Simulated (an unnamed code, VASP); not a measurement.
# Ti3N2F2 (Ti3N2F2 MXene sheet): VASP beside the unnamed code, part 3 of 3

Aim: how closely do two programs agree when they are given the same cell, functional and k mesh? Of the first pair: The structure shown is the end of the unnamed-code relaxation below.

VASP 6.6.1 and the unnamed code.

So far. Step 6 (VASP: single point, PBE, start cell, pair 2): The run ends at a pressure of 2.15 GPa, with forces up to 2.4 eV/Å.

**8. The unnamed code: relaxation, PBE**

Level of this step: the unnamed code beside VASP: Kohn-Sham DFT, plane waves, PBE (unnamed code).

The two programs are compared at the cell with which this relaxation starts, whose forces are those of its first step.

The structure compared here is the start of the unnamed-code relaxation; VASP solves that cell, so the two are compared at the walk's first step.

input.yaml reads:

```yaml
crystal:
  lattice:
    - [3.0096681958, 0.0, 0.0]
    - [-1.5048340979, 2.6064491145, 0.0]
    - [0.0, 0.0, 38.3002827643]
  atoms:
    - { symbol: F, position: [0.0, 0.0, 0.1625295914] }
    - { symbol: Ti, position: [0.3333333333, 0.6666666667, 0.1955813052] }
    - { symbol: "N", position: [0.6666666667, 0.3333333333, 0.2245538603] }
    - { symbol: Ti, position: [0.0, 0.0, 0.2571782579] }
    - { symbol: "N", position: [0.3333333333, 0.6666666667, 0.2898026556] }
    - { symbol: Ti, position: [0.6666666667, 0.3333333333, 0.3187752107] }
    - { symbol: F, position: [0.0, 0.0, 0.3518269245] }
  periodic: [true, true, false]
kpoints:
  mp_grid: { grid: [12, 12, 1] }
hamiltonian:
  xc: pbe
scf:
  occupations: { method: methfessel_paxton, width: 0.2 }
output:
  forces: true
  stress: true
  eigenvalues: true
relax:
  adjacent_minimum: "off"
  f_tol: 0.001
  max_steps: 60
  cell: { stress_2d_tol: 0.002 }
```

Command:

```console
> dft run input.yaml --threads 4 --pin off --max-ram 16384MiB --backend cpu --events-out ev --progress --plain --runs-dir out
```

Numbers of over 12 decimals in the logs are rounded to 6 here.

Log:

```text
[...]
Crystal: 7 atoms, lattice volume = 300.448 Å³
Basis set: ecut = 420 eV, 5649 PW (Γ), exchange–correlation on 48×48×540 points (8 copies of the dense FFT grid, shifted against one another)
Bands: 37, of which v1, the nominal top of the filled ones, is band 30 counted from 1 (29 counted from 0)
Symmetry: 12 space group operations
[...]
k-points: 19 of 144
[...]
- [-1.509623, 2.614744, 0]
    - [0, 0, 38.3002827643]
  atoms:
    - { symbol: F, position: [8.094770526583384e-19, 0, 0.163026] }
    - { symbol: Ti, position: [0.333333, 0.666667, 0.196102] }
    - { symbol: N, position: [0.666667, 0.333333, 0.224499] }
    - { symbol: Ti, position: [0, 0, 0.257178] }
    - { symbol: N, position: [0.333333, 0.666667, 0.289858] }
    - { symbol: Ti, position: [0.666667, 0.333333, 0.318254] }
    - { symbol: F, position: [-8.094770526583379e-19, 0, 0.351331] }
[key lines of the parts left out:]
SCF converged after 7 iterations
Free energy (F): -9893.701295 eV
Fermi energy:    -4.367409 eV
P = ½ c Tr σ = 0.0016 N/m
```

The job ended after 35 s (4 threads of Arm Neoverse V2, shared host; peak memory 0.82 GiB).

**9. VASP: single point, PBE, start cell, pair 3**

The same cell, functional, mesh and smearing now go to VASP, with its own data sets.

INCAR reads:

```
SYSTEM = Ti3N2F2
PREC = Accurate
ENCUT = 520
EDIFF = 1E-06
NELM = 120
ISMEAR = 1
SIGMA = 0.2
LREAL = .FALSE.
ALGO = Normal
GGA = PE
NBANDS = 37
LASPH = .TRUE.
LORBIT = 11
LWAVE = .FALSE.
LCHARG = .FALSE.
ISIF = 2
LDIPOL = .TRUE.
IDIPOL = 3
DIPOL = 0.5 0.5 0.257
LVHAR = .TRUE.
GGA_COMPAT = .FALSE.
NELMDL = -8
KPAR = 2
```

POSCAR reads:

```
Ti3N2F2
1.0
    3.0096680000      0.0000000000      0.0000000000
   -1.5048340000      2.6064490000      0.0000000000
    0.0000000000      0.0000000000     38.3002830000
F Ti N
2 3 2
Direct
    0.0000000000      0.0000000000      0.1625295824
    0.0000000000      0.0000000000      0.3518269304
    0.3333333333      0.6666666667      0.1955812964
    0.0000000000      0.0000000000      0.2571782564
    0.6666666667      0.3333333333      0.3187752164
    0.6666666667      0.3333333333      0.2245538500
    0.3333333333      0.6666666667      0.2898026628
```

KPOINTS reads:

```
Automatic mesh
0
Gamma
12 12 1
0 0 0
```

Potentials, in the order of the species: F, Ti_sv and N (PBE family, release 64).

Command:

```console
> mpirun -np 2 vasp_std
```

Log:

```text
[... set-up lines as in an earlier step ...]
 entering main loop
       N       E                     dE             d eps       ncg     rms          rms(c)
DAV:   1     0.757182773728E+03    0.75718E+03   -0.31062E+04  1710   0.148E+03
DAV:   2     0.544770453603E+02   -0.70271E+03   -0.68558E+03  1685   0.457E+02
DAV:   3    -0.622907846342E+02   -0.11677E+03   -0.11536E+03  1992   0.177E+02
DAV:   4    -0.729545425646E+02   -0.10664E+02   -0.10636E+02  2263   0.520E+01
[...]
DAV:  27    -0.593754393012E+02   -0.57148E-05   -0.24668E-07   992   0.175E-03    0.434E-04
DAV:  28    -0.593754405964E+02   -0.12952E-05   -0.59938E-08   883   0.133E-03    0.235E-04
DAV:  29    -0.593754409994E+02   -0.40300E-06   -0.28267E-08   883   0.736E-04
   1 F= -.59375441E+02 E0= -.59377265E+02  d E =0.547317E-02
```

From OUTCAR (step 9):

```text
  Total        0.3359469      0.3359469     -0.1699271      0.0000000      0.0000000     -0.0000000
  in kB        1.7914779      1.7914780     -0.9061572      0.0000000      0.0000000     -0.0000000
  external PRESSURE =       0.8922663 kB  Pullay stress =       0.0000000 kB

 POSITION                                       TOTAL-FORCE (eV/Angst)
 -----------------------------------------------------------------------------------
      0.00000      0.00000      6.22493        -0.000000      0.000000     -0.067192
      0.00000      0.00000     13.47507         0.000000     -0.000000      0.067192
     -0.00000      1.73763      7.49082        -0.000000      0.000000      0.161743
      0.00000      0.00000      9.85000         0.000000      0.000000      0.000000
      1.50483      0.86882     12.20918         0.000000      0.000000     -0.161743
      1.50483      0.86882      8.60048        -0.000000      0.000000     -0.091944
     -0.00000      1.73763     11.09952         0.000000      0.000000      0.091944
 -----------------------------------------------------------------------------------
    total drift:                                0.000000      0.000000     -0.000175

  FREE ENERGIE OF THE ION-ELECTRON SYSTEM (eV)
  ---------------------------------------------------
  free  energy   TOTEN  =       -59.3754409994 eV

  energy  without entropy=      -59.3809141662  energy(sigma->0) =      -59.37726539

[... 3 further parts left out ...]
[key lines of the parts left out:]
E-fermi :  -1.1080
```

The run ends at a pressure of 0.09 GPa, with forces up to 0.16 eV/Å.

**10. Differences**

Forces (eV/Å; atoms numbered as in POSCAR):

| atom | unnamed code x, y, z | VASP x, y, z |
| --- | --- | --- |
| F1 | 0.000, 0.000, -0.038 | 0.000, 0.000, -0.067 |
| F2 | 0.000, 0.000, 0.038 | 0.000, 0.000, 0.067 |
| Ti3 | 0.000, 0.000, 0.172 | 0.000, 0.000, 0.162 |
| Ti4 | 0.000, 0.000, 0.000 | 0.000, 0.000, 0.000 |
| Ti5 | 0.000, 0.000, -0.172 | 0.000, 0.000, -0.162 |
| N6 | 0.000, 0.000, -0.100 | 0.000, 0.000, -0.092 |
| N7 | 0.000, 0.000, 0.100 | 0.000, 0.000, 0.092 |

The forces differ by 10.0 meV/Å r.m.s., which is 16.4 % of the r.m.s. force of 0.061 eV/Å (both taken over all components). Where the cell holds vacuum, a pressure given here is an average over it and none of the material.

**11. What came out**

```yaml
r_m_s_force_difference_single_point_pbe_relaxed_cell_pair_1: 10 meV/Å
r_m_s_force_difference_single_point_pbe_start_cell_pair_2: 1.2 % of the r.m.s. force
r_m_s_force_difference_single_point_pbe_start_cell_pair_3: 10.0 meV/Å
```

In words: The r.m.s. force difference is 10 meV/Å (single point, PBE, relaxed cell, pair 1), within the 12 meV/Å picked in this series as the mark of a large difference. 2 further pairs of this series are not shown here. How closely two codes agree says nothing of how well the functional describes the real material.

[Lines on the potential files, build, host, timing and source positions are cut from VASP's logs without a mark.]

[Logs are printed without paths, hosts, clocks, repeated set-up lines and the standing remarks that a program may print on its own settings, such as how far it seeks lower states.]

[Hosts, paths, dates, database ids (printed as entryN), source tags and the programs' standing remarks are cut or masked in the printed files.]

[VASP runs that did not converge can be left out without a line of their own.]
